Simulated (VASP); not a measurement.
VASP runs on KF (rock salt) share one base input (PBE GGA, plane waves, VASP's PBE PAW potentials (set 64)) and change the settings named in each case.

INCAR:
```
SYSTEM  =  KF
PREC  =  Accurate; ENCUT  =  520; LREAL  =  .FALSE.
LASPH  =  .TRUE.
EDIFF  =  1E-6; NELM  =  100; ALGO  =  Normal
ISMEAR  =  0; SIGMA  =  0.05
GGA  =  PE
ISIF  =  2
LWAVE  =  .FALSE.; LCHARG  =  .FALSE.
```

POSCAR:
```
KF
1
    0.0000000000     2.6986480000     2.6947740000
    2.7028090000     0.0000000000     2.6947740000
    2.7028090000     2.6986480000     0.0000000000
K F
1 1
Direct
  0.0000000000   0.0000000000   0.0000000000
  0.4961330000   0.5038670000   0.5038670000
```

File KPOINTS:
```
Automatic
0
Gamma
 8 8 8
```

POTCAR, in this order: K_sv F (PBE.64 set). Program: vasp_std.

```json
[
 {"change": "base run", "E(σ→0) (eV/atom)": "-4.1489", "pressure (GPa)": "0.44", "plane waves": "1067"},
 {"change": "ENCUT = 425", "E(σ→0) (eV/atom)": "-4.1530", "pressure (GPa)": "-1.96", "plane waves": "809"},
 {"change": "ENCUT = 500", "E(σ→0) (eV/atom)": "-4.1489", "pressure (GPa)": "0.33", "plane waves": "1011"},
 {"change": "ENCUT = 550", "E(σ→0) (eV/atom)": "-4.1490", "pressure (GPa)": "0.47", "plane waves": "1174"},
 {"change": "ENCUT = 575", "E(σ→0) (eV/atom)": "-4.1494", "pressure (GPa)": "0.44", "plane waves": "1249"},
 {"change": "ENCUT = 650", "E(σ→0) (eV/atom)": "-4.1504", "pressure (GPa)": "0.36", "plane waves": "1492"},
 {"change": "ENCUT = 775", "E(σ→0) (eV/atom)": "-4.1514", "pressure (GPa)": "0.47", "plane waves": "1956"},
 {"change": "ENCUT = 800", "E(σ→0) (eV/atom)": "-4.1514", "pressure (GPa)": "0.51", "plane waves": "2044"}
]
```

Left out are runs that ran out of time, are held back, or changed the cell or the kind of run, fixed moments of cells without a moment, rows past the twelfth, gaps on odd meshes, pressures of charged cells and columns that move by less than the noise.

The compound is KF in the rock salt structure. The cell was not relaxed at this level, it is distorted from the ideal structure.
